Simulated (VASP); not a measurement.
All values below come from PBE GGA, VASP's PBE PAW potentials (set 64) (plane waves; VASP).

VASP ran on this input.

### INCAR
```
LCHARG  =  .FALSE.
NELECT  =  252.0
PREC  =  Normal
LWAVE  =  .TRUE.
NUPDOWN  =  2
SYSTEM  =  Al32As31
NELM  =  100
EDIFF  =  1E-5   ! SCF stop (eV)
SIGMA  =  0.05   ! width (eV)
NELMIN  =  4
GGA  =  PE   ! PBE
LORBIT  =  10
ALGO  =  Fast
LREAL  =  Auto   ! projection in real space or not
ENCUT  =  400   ! plane-wave cut-off (eV)
ISPIN  =  2
NSW  =  60   ! most ionic steps
ISMEAR  =  0
EDIFFG  =  -0.03   ! ionic stop
MAGMOM  =  63*0.0317
IBRION  =  2   ! conjugate gradients
ISYM  =  0
LASPH  =  .TRUE.   ! aspherical one-centre terms
ISIF  =  2   ! forces and stress, cell fixed
LMAXMIX  =  4   ! l cut-off of mixed one-centre charges
```

KPOINTS:
```
Automatic mesh
0
Gamma
1 1 1
0 0 0
```

**POSCAR**
```
Al32As31
1
   11.4648462108     0.0000000000     0.0000000000
    0.0000000000    11.4648462108    -0.0000000000
   -0.0000000000    -0.0000000000    11.4648462108
Al As
32 31
Direct
  0.5000000000   0.0000000000   0.0000000000
  0.7500000000   0.2500000000   0.0000000000
  0.7500000000   0.0000000000   0.2500000000
  0.0000000000   0.0000000000   0.0000000000
  0.2500000000   0.2500000000   0.0000000000
  0.5000000000   0.5000000000   0.0000000000
  0.7500000000   0.7500000000   0.0000000000
  0.2500000000   0.0000000000   0.2500000000
  0.4978540000   0.2461960000   0.2537740000
  0.7504120000   0.5041280000   0.2535100000
  0.5000000000   0.0000000000   0.5000000000
  0.7539380000   0.2542630000   0.4982460000
  0.7500000000   0.0000000000   0.7500000000
  0.0000000000   0.5000000000   0.0000000000
  0.2500000000   0.7500000000   0.0000000000
  0.0000000000   0.2500000000   0.2500000000
  0.2500000000   0.5000000000   0.2500000000
  0.5000000000   0.7500000000   0.2500000000
  0.0000000000   0.0000000000   0.5000000000
  0.2500000000   0.2500000000   0.5000000000
  0.5010720000   0.5041380000   0.5014630000
  0.7500000000   0.7500000000   0.5000000000
  0.2500000000   0.0000000000   0.7500000000
  0.5000000000   0.2500000000   0.7500000000
  0.7500000000   0.5000000000   0.7500000000
  0.0000000000   0.7500000000   0.2500000000
  0.0000000000   0.5000000000   0.5000000000
  0.2500000000   0.7500000000   0.5000000000
  0.0000000000   0.2500000000   0.7500000000
  0.2500000000   0.5000000000   0.7500000000
  0.5000000000   0.7500000000   0.7500000000
  0.0000000000   0.7500000000   0.7500000000
  0.6250000000   0.1250000000   0.1250000000
  0.8750000000   0.3750000000   0.1250000000
  0.8750000000   0.1250000000   0.3750000000
  0.1250000000   0.1250000000   0.1250000000
  0.3750000000   0.3750000000   0.1250000000
  0.6250000000   0.6250000000   0.1250000000
  0.8750000000   0.8750000000   0.1250000000
  0.3750000000   0.1250000000   0.3750000000
  0.8750000000   0.6250000000   0.3750000000
  0.6250000000   0.1250000000   0.6250000000
  0.8750000000   0.3750000000   0.6250000000
  0.8750000000   0.1250000000   0.8750000000
  0.1250000000   0.6250000000   0.1250000000
  0.3750000000   0.8750000000   0.1250000000
  0.1250000000   0.3750000000   0.3750000000
  0.3750000000   0.6250000000   0.3750000000
  0.6250000000   0.8750000000   0.3750000000
  0.1250000000   0.1250000000   0.6250000000
  0.3750000000   0.3750000000   0.6250000000
  0.6250000000   0.6250000000   0.6250000000
  0.8750000000   0.8750000000   0.6250000000
  0.3750000000   0.1250000000   0.8750000000
  0.6250000000   0.3750000000   0.8750000000
  0.8750000000   0.6250000000   0.8750000000
  0.1250000000   0.8750000000   0.3750000000
  0.1250000000   0.6250000000   0.6250000000
  0.3750000000   0.8750000000   0.6250000000
  0.1250000000   0.3750000000   0.8750000000
  0.3750000000   0.6250000000   0.8750000000
  0.6250000000   0.8750000000   0.8750000000
  0.1250000000   0.8750000000   0.8750000000
```

POTCAR, in this order: Al As (PBE.64 set). Program: vasp_gam.

The cell is charged, with a uniform compensating background. The supercell is sampled at Γ alone, which is coarse: total energies, pressure and levels can be off, energies of defects by several tenths of an eV.

### Question
Estimate the energy per atom (σ→0) after relaxation.

### Answer

The energy per atom (σ→0) is -4.498 eV/atom.

### OSZICAR
```
...
RMM:   4    -0.283392117303E+03   -0.33575E-05   -0.91152E-05   645   0.206E-02
  11 F= -.28339212E+03 E0= -.28338565E+03  d E =-.247844E-02  mag=     2.0000
       N       E                     dE             d eps       ncg     rms          rms(c)
DAV:   1    -0.283392498901E+03   -0.38496E-03   -0.64332E-03   696   0.158E-01    0.296E-02
RMM:   2    -0.283392533853E+03   -0.34951E-04   -0.41832E-04   636   0.384E-02    0.119E-02
RMM:   3    -0.283392540395E+03   -0.65421E-05   -0.70889E-05   573   0.172E-02    0.820E-03
RMM:   4    -0.283392541327E+03   -0.93180E-06   -0.11406E-05   385   0.752E-03
  12 F= -.28339254E+03 E0= -.28338596E+03  d E =-.424024E-03  mag=     2.0000
```

The cell is a supercell with a defect, built from AlAs (zinc blende): vac_As, charge -1. NUPDOWN holds the cell moment at 2 μB (a triplet), so the energy is that of this imposed spin state, which need not be the ground state.
